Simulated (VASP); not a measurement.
# Cs2RhC (P4/mmm) in VASP: single point with PBE

Aim: the single point of Cs2RhC with PBE.

All numbers are computed with VASP 6.6.1; they aren't measurements. Logs are shortened: lines on timing, memory, paths and dates and some standing lists are left out, and cuts for length are marked.

### Step 1. The crystal as given

It takes space group P4/mmm (No. 123, tetragonal). The conventional cell has a = 3.453 Å, b = 3.453 Å, c = 9.195 Å, α = 90.00°, β = 90.00°, γ = 90.00°. Around Cs (site symmetry 4mm) lie 4 C at 3.21 Å and 4 Cs at 3.45 Å and 4 Rh at 3.50 Å. Rh (site symmetry 4/mmm) has 4 Rh at 3.45 Å and 8 Cs at 3.50 Å as nearest neighbours. C (site symmetry 4/mmm) is surrounded by 8 Cs at 3.21 Å and 4 C at 3.45 Å.

The cell was built by a generator and needn't be a form met in nature.

### Step 2. Single point, PBE

Contents of INCAR:

```
SYSTEM = Cs2RhC
PREC     = Accurate       ! precision mode
ENCUT    = 520            ! plane-wave cutoff, eV
EDIFF    = 1E-7           ! SCF threshold, eV
ISMEAR   = 0              ! smearing method
SIGMA    = 0.1            ! smearing width, eV
LREAL    = .False.        ! projectors in reciprocal space
LASPH    = .True.         ! aspherical terms in the spheres
NELM     = 100            ! most SCF steps
ALGO     = Fast           ! electronic algorithm
ISIF     = 2              ! what is computed and relaxed
LWAVE    = .False.        ! write WAVECAR
LCHARG   = .True.         ! write CHGCAR
GGA      = PE             ! functional
LELF     = .True.         ! ELF
LVHAR    = .True.       
NBANDS   = 26             ! bands
```

Contents of KPOINTS:

```
regular mesh
0
Gamma
  12 12 6
  0 0 0
```

Contents of POSCAR:

```
Cs2RhC
1.0
    3.4531002651      0.0000000000      0.0000000000
    0.0000000000      3.4531002651      0.0000000000
    0.0000000000      0.0000000000      9.1948734730
Cs Rh C
2 1 1
Direct
    0.5000000000      0.5000000000      0.2729963397
    0.5000000000      0.5000000000      0.7270036603
    0.0000000000      0.0000000000      0.0000000000
    0.0000000000      0.0000000000      0.5000000000
```

Potentials or basis: VASP PAW PBE potentials, release 64 (Cs_sv, Rh_pv, C).

Run with:

```bash
cat potpaw_PBE.64/Cs_sv/POTCAR potpaw_PBE.64/Rh_pv/POTCAR potpaw_PBE.64/C/POTCAR > POTCAR
mpirun -np 1 vasp_std > vasp.out
```

OUTCAR:

```text
SYSTEM = Cs2RhC
   PREC = Accurate
   ENCUT = 520
   EDIFF = 1E-7
   ISMEAR = 0
   LREAL = .False.
   LASPH = .True.
   NELM = 100
   ISIF = 2
   GGA = PE

 ion  position               nearest neighbor table
   1  0.500  0.500  0.273-
   2  0.500  0.500  0.727-
   3  0.000  0.000  0.000-
   4  0.000  0.000  0.500-

  LATTYP: Found a simple tetragonal cell.
 ALAT       =     3.4531002651
 C/A-ratio  =     2.6627878622

  Lattice vectors:

 A1 = (   3.4531002651,   0.0000000000,   0.0000000000)
 A2 = (   0.0000000000,   3.4531002651,   0.0000000000)
 A3 = (   0.0000000000,   0.0000000000,   9.1948734730)

Analysis of symmetry for initial positions (statically):
=====================================================================
 Subroutine PRICEL returns:
 Original cell was already a primitive cell.

 Routine SETGRP: Setting up the symmetry group for a
 simple tetragonal supercell.

 Subroutine GETGRP returns: Found 16 space group operations
 (whereof 16 operations were pure point group operations)
 out of a pool of 16 trial point group operations.

The static configuration has the point symmetry D_4h.

Analysis of symmetry for dynamics (positions and initial velocities):
=====================================================================
 Subroutine PRICEL returns:
 Original cell was already a primitive cell.

 Routine SETGRP: Setting up the symmetry group for a
 simple tetragonal supercell.

 Subroutine GETGRP returns: Found 16 space group operations
 (whereof 16 operations were pure point group operations)
 out of a pool of 16 trial point group operations.

The dynamic configuration has the point symmetry D_4h.

 Subroutine INISYM returns: Found 16 space group operations
 (whereof 16 operations are pure point group operations),
 and found     1 'primitive' translations

----------------------------------------------------------------------------------------

                                     Primitive cell

  volume of cell :     109.6388

  direct lattice vectors                    reciprocal lattice vectors
     3.453100265  0.000000000  0.000000000     0.289594835  0.000000000  0.000000000
[... 86 lines left out ...]
   LSORBIT =      F    spin-orbit coupling
   LASPH  =      T    aspherical Exc in radial PAW
   ENCUT  =  520.0 eV  38.22 Ry    6.18 a.u.   6.42  6.42 17.10*2*pi/ulx,y,z
   NELM   =    100;   NELMIN=  2; NELMDL= -5     # of ELM steps
   EDIFF  = 0.1E-06   stopping-criterion for ELM
   LREAL  =      F    real-space projection
   EDIFFG = 0.1E-05   stopping-criterion for IOM
   NSW    =      0    number of steps for IOM
   IBRION =     -1    ionic relax: 0-MD 1-quasi-New 2-CG
   NFREE  =      0    steps in history (QN), initial steepest desc. (CG)
   ISIF   =      2    stress and relaxation
   ISYM   =      2    0-nonsym 1-usesym 2-fastsym
   POTIM  = 0.5000    time-step for ionic-motion
   TEBEG  =    0.0;   TEEND  =   0.0 temperature during run
   PSTRESS=    0.0 pullay stress
   NELECT =      37.0000    total number of electrons
   NUPDOWN=      -1.0000    fix difference up-down
   EMIN   =  10.00;   EMAX   =-10.00  energy-range for DOS
   EFERMI =   0.00;   METHOD = LEGACY
   ISMEAR =     0;   SIGMA  =   0.10  broadening in eV -4-tet -1-fermi 0-gaus
   EFERMI_NEDOS =   21; number of points for ismear=-14 and -15
   IALGO  =     68    algorithm
   IMIX   =      4    mixing-type and parameters
     AMIX     =   0.40;   BMIX     =  1.00
     AMIX_MAG =   1.60;   BMIX_MAG =  1.00
  volume/ion in A,a.u.               =      27.41       184.97
  Fermi-wavevector in a.u.,A,eV,Ry     =   1.139779  2.153870 17.675280  1.299096
  Thomas-Fermi vector in A             =   2.276482
   LORBIT       =      0    0 simple, 1 ext, 2 COOP (PROOUT), +10 PAW based schemes
   GGA     = PE    functional components
   LHFCALC =     F    Hartree Fock is set to
   AEXX    =    0.0000 exact exchange contribution
   IVDW    =     0    specifies the selected vdW correction
   LEPSILON=     F    determine dielectric tensor
   LRPA    =     F    only Hartree local field effects (RPA)
 non-spin polarized calculation
 RMM-DIIS sequential band-by-band and
 Gauss-broadening in eV      SIGMA  =   0.10
  energy-cutoff  :      520.00
  volume of cell :      109.64
 maximum number of plane-waves:      2995
 NGX is ok and might be reduce to    28
   NGX = 13   NGY = 13   NGZ = 35

 number of electron      36.9999992 magnetization

 Free energy of the ion-electron system (eV)
  ---------------------------------------------------
  ext. energy  EPLUGINS =         0.00000000
  ---------------------------------------------------
  free energy    TOTEN  =       -10.10587872 eV

  energy without entropy =      -10.05935614  energy(sigma->0) =      -10.08261743

 E-fermi :   3.1673     XC(G=0):  -9.6541

 val. band max:        3.1578266585   @ k =   0.4167   0.1667   0.3333
 cond. band min:       3.1769728087   @ k =   0.4167   0.0000   0.1667
 fundamental gap:      0.0191461502
 Fermi energy:         3.1673455707

 k-point     1 :       0.0000    0.0000    0.0000
  band No.  band energies     occupation
      1     -41.4689      2.00000
      2     -41.4689      2.00000
      3     -41.2625      2.00000
      4     -18.7745      2.00000
      5     -18.7257      2.00000
      6      -7.0171      2.00000
[... 685 lines left out ...]
     25       9.3133      0.00000
     26       9.5838      0.00000

 [... further k-points ...]

------------------------ aborting loop because EDIFF is reached ----------------------------------------

  FORCE on cell =-STRESS in cart. coord.  units (eV):
  Direction    XX          YY          ZZ          XY          YZ          ZX
  --------------------------------------------------------------------------------------
  -------------------------------------------------------------------------------------
  Total        0.2160762      0.2160762      0.1795810      0.0000000      0.0000000      0.0000000
  in kB        3.1575729      3.1575729      2.6242596      0.0000000      0.0000000      0.0000000
  external PRESSURE =       2.9798018 kB  Pullay stress =       0.0000000 kB

 VOLUME and BASIS-vectors are now :
 -----------------------------------------------------------------------------
  energy-cutoff  :      520.00
  volume of cell :      109.64
      direct lattice vectors                 reciprocal lattice vectors
     3.453100265  0.000000000  0.000000000     0.289594835  0.000000000  0.000000000
     0.000000000  3.453100265  0.000000000     0.000000000  0.289594835  0.000000000
     0.000000000  0.000000000  9.194873473     0.000000000  0.000000000  0.108756255

 POSITION                                       TOTAL-FORCE (eV/Angst)
 -----------------------------------------------------------------------------------
      1.72655      1.72655      2.51017        -0.000000     -0.000000      0.011451
      1.72655      1.72655      6.68471         0.000000      0.000000     -0.011451
      0.00000      0.00000      0.00000         0.000000      0.000000      0.000000
      0.00000      0.00000      4.59744         0.000000      0.000000      0.000000
 -----------------------------------------------------------------------------------
    total drift:                               -0.000000      0.000000      0.000000

  FREE ENERGIE OF THE ION-ELECTRON SYSTEM (eV)
  ---------------------------------------------------
  free  energy   TOTEN  =       -10.1058787153 eV

  energy  without entropy=      -10.0593561384  energy(sigma->0) =      -10.08261743
```

OSZICAR:

```text
N       E                     dE             d eps       ncg     rms          rms(c)
DAV:   1     0.248659689229E+03    0.24866E+03   -0.18602E+04  6704   0.126E+03
DAV:   2     0.486458696891E+01   -0.24380E+03   -0.23624E+03  7514   0.282E+02
DAV:   3    -0.113846683532E+02   -0.16249E+02   -0.15905E+02  6888   0.681E+01
[... 11 lines left out ...]
RMM:  15    -0.101058912919E+02    0.11264E-02   -0.23803E-04  6655   0.852E-02    0.545E-02
RMM:  16    -0.101058800775E+02    0.11214E-04   -0.91406E-05  7565   0.359E-02    0.198E-02
RMM:  17    -0.101058929289E+02   -0.12851E-04   -0.60311E-06  6979   0.127E-02    0.457E-02
RMM:  18    -0.101058786124E+02    0.14316E-04   -0.52778E-06  6758   0.971E-03    0.245E-03
RMM:  19    -0.101058787739E+02   -0.16146E-06   -0.12051E-06  6307   0.437E-03    0.238E-03
RMM:  20    -0.101058787153E+02    0.58561E-07   -0.18310E-07  4583   0.195E-03
   1 F= -.10105879E+02 E0= -.10082617E+02  d E =-.465226E-01
```

It took 4.3 min on 1 thread of AMD EPYC 9R45 (Zen 5), shared host; peak memory 0.41 GiB.

What came out:

```
Free energy            : -10.1059 eV
Pressure               : 0.3 GPa
Largest force          : 0.011 eV/Å
Band gap on the k mesh : none (metal or under the smearing width)
```

Forces in eV/Å, atoms in the order of the input:
```
Cs   0.000  0.000  0.011
Cs   0.000  0.000 -0.011
Rh   0.000  0.000  0.000
C    0.000  0.000  0.000
```
